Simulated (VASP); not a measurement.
Mn (space group Im-3m): the measured cell of entry 9008591 of the Crystallography Open Database is

```yaml
crystal:
  lattice:
    - [-1.54050, 1.54050, 1.54050]
    - [1.54050, -1.54050, 1.54050]
    - [1.54050, 1.54050, -1.54050]
  atoms:
    - { symbol: Mn, position: [0.00000, 0.00000, 0.00000] }
```

Calculation: PBEsol GGA, VASP's PBE PAW potentials (set 64) (plane waves; VASP). Settings: 400 eV cut-off, 21×21×21 Γ-centred mesh, tetrahedra with Blöchl corrections, potentials Mn_pv.

The calculation is for a static lattice at zero pressure; the measurement, whose temperature isn't given here, holds thermal and zero-point expansion. The entry's conditions were not checked, so it may have been measured under pressure.

### Question
How far does the relaxed conventional cell lie from the measured one?

### Answer

```csv
,measured,computed,difference
a (Å),3.081,2.747,-10.9 %
V (Å³/atom),14.62,10.36,-29.1 %
```
A miss this large can also come from another phase, state or cell setting, or from a fault of the measured value.

The structure comes from a measured Mn entry (Im-3m) of the Crystallography Open Database, whose conditions weren't checked. It was relaxed first, which changed the volume by -29 %. Symmetry was kept, so distortions that lower it aren't found.
